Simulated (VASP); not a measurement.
GaAs (zinc blende):

```
GaAs
1.0
    0.00000     2.82500     2.82500
    2.82500     0.00000     2.82500
    2.82500     2.82500     0.00000
Ga As
1 1
Direct
  0.00000   0.00000   0.00000
  0.25000   0.25000   0.25000
```

The lowest empty band near Γ, direction [111], from mBJ (TB09) with spin-orbit coupling in VASP (PAW); its two spin partners are averaged. The gap over the points computed is 1.51 eV, and the next band on that side lies 2.48 eV away at the edge.

Run with 400 eV cut-off, 9×9×9 Γ-centred mesh, Gaussian smearing of 0.050 eV, potentials Ga_d As.

```
distance from the edge in k (1/Å)  distance in energy (meV)
---------------------------------  ------------------------
0.012                                                   6.2
0.018                                                  13.9
0.025                                                  26.4
0.035                                                  50.6
0.050                                                  98.6
0.070                                                 179.0
```

Fit E(1 + αE) = ħ²k²/2m* (ħ²/2m0 = 3.810 eV Å²) and predict the row at 0.095 1/Å.

Least squares on the energies gives the electron mass m* = 0.087 m0 and α = 1.08 per eV, and so 297.8 meV. The run gave 293.8 meV, -4.0 meV from the fit. Such a light electron mass at Γ tends to grow with the gap, but a good gap doesn't ensure a good mass: mBJ comes close to the measured gap of GaAs, yet makes its electrons too heavy.

Left out are points under 3 meV from the edge, since the levels carry 0.1 meV, and points farther than half the way to the next band.

The compound is GaAs in the zinc blende structure. The cell was not relaxed at this level.
